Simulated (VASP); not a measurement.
Input:

```
Sr
1.0
    0.00000     3.00923     3.00923
    3.00923     0.00000     3.00923
    3.00923     3.00923     0.00000
Sr
1
Cartesian
  0.00000   0.00000   0.00000
```

Method: PBE GGA, VASP's PBE PAW potentials (set 64) (plane waves; VASP). Run with 480 eV cut-off, 8×8×8 Γ-centred mesh, Gaussian smearing of 0.050 eV, potentials Sr_sv.

Energy and stress use the plane-wave basis of the starting cell.

The ions, cell shape and volume at an external pressure of 20.0 GPa are relaxed. What does this cell relax into?

```
Sr
1.0
    0.00000     2.42889     2.42889
    2.42889     0.00000     2.42889
    2.42889     2.42889     0.00000
Sr
1
Direct
  0.00000   0.00000   0.00000
```
Space group Fm-3m (225), at a tolerance of 0.03 Å.

How do energy and volume change from the first to the last step?

The energy (σ→0) changes by +1079.8 meV/atom and the volume by -47.4 %, in 7 ionic steps.

The compound is Sr in the fcc structure. This run relaxes it under an external pressure of 20 GPa, where real strontium has left fcc for bcc, so the compressed fcc cell is hypothetical. Symmetry was kept, so distortions that lower it aren't found.
